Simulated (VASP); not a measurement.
All values below come from LDA (Ceperley-Alder, Perdew-Zunger), VASP's LDA PAW potentials (set 64) (plane waves; VASP).

VASP input:

**KPOINTS**
```
K-points
0
gamma
 10 10 10
0 0 0
```

### INCAR
```
ALGO=Normal
EDIFF=1E-8
ENCUT=520
ISMEAR=0
LASPH=.True.
LCHARG=.False.
LEPSILON=.True.
LMAXMIX=4
LREAL=.False.
LWAVE=.False.
NELM=100
PREC=Accurate
SIGMA=0.01
SYSTEM=GaN
```

POSCAR:
```
GaN
1
    0.0000000000     2.2170309162     2.2170309162
    2.2170309162     0.0000000000     2.2170309162
    2.2170309162     2.2170309162     0.0000000000
Ga N
1 1
Direct
  0.0000000000   0.0000000000   0.0000000000
  0.2500000000   0.2500000000   0.2500000000
```

POTCAR, in this order: Ga_d N (LDA.64 set). Program: vasp_std.

Output of the run:

OUTCAR:
```


 HEAD OF MICROSCOPIC STATIC DIELECTRIC TENSOR (INDEPENDENT PARTICLE, excluding Hartree and local field effects)
 ------------------------------------------------------
           5.891303     0.000000    -0.000000
           0.000000     5.891303     0.000000
           0.000000     0.000000     5.891303
 ------------------------------------------------------

 MACROSCOPIC STATIC DIELECTRIC TENSOR (including local field effects in DFT)
 ------------------------------------------------------
           5.673194     0.000000    -0.000000
           0.000000     5.673194    -0.000000
           0.000000     0.000000     5.673194
 ------------------------------------------------------

 PIEZOELECTRIC TENSOR (including local field effects)  for field in x, y, z        (e  Angst)
          XX          YY          ZZ          XY          YZ          ZX
  --------------------------------------------------------------------------------
  x     0.00000     0.00000     0.00000     0.00000    -1.37541     0.00000
  y    -0.00000     0.00000    -0.00000     0.00000     0.00000    -1.37541
  z     0.00000    -0.00000    -0.00000    -1.37541     0.00000     0.00000

 PIEZOELECTRIC TENSOR (including local field effects)  for field in x, y, z        (C/m^2)
          XX          YY          ZZ          XY          YZ          ZX
  --------------------------------------------------------------------------------
  x     0.00000     0.00000     0.00000     0.00000    -1.01111     0.00000
  y    -0.00000     0.00000    -0.00000     0.00000     0.00000    -1.01111
  z     0.00000    -0.00000    -0.00000    -1.01111     0.00000     0.00000

 BORN EFFECTIVE CHARGES (including local field effects) (in |e|, cummulative output)
 ---------------------------------------------------------------------------------
 ion    1
    1     2.61848    -0.00000    -0.00000
    2    -0.00000     2.61848    -0.00000
    3     0.00000     0.00000     2.61848
 ion    2
    1    -2.61848     0.00000     0.00000
    2     0.00000    -2.61848     0.00000
    3    -0.00000    -0.00000    -2.61848
```
(Selected blocks of OUTCAR.)

The dielectric response may not be converged in the k-mesh; for small gaps it tends to come out too large.

The compound is GaN in the zinc blende structure, a metastable form; wurtzite is the usual one. This cell is one point of a volume scan, at 0.98 of the reference volume.
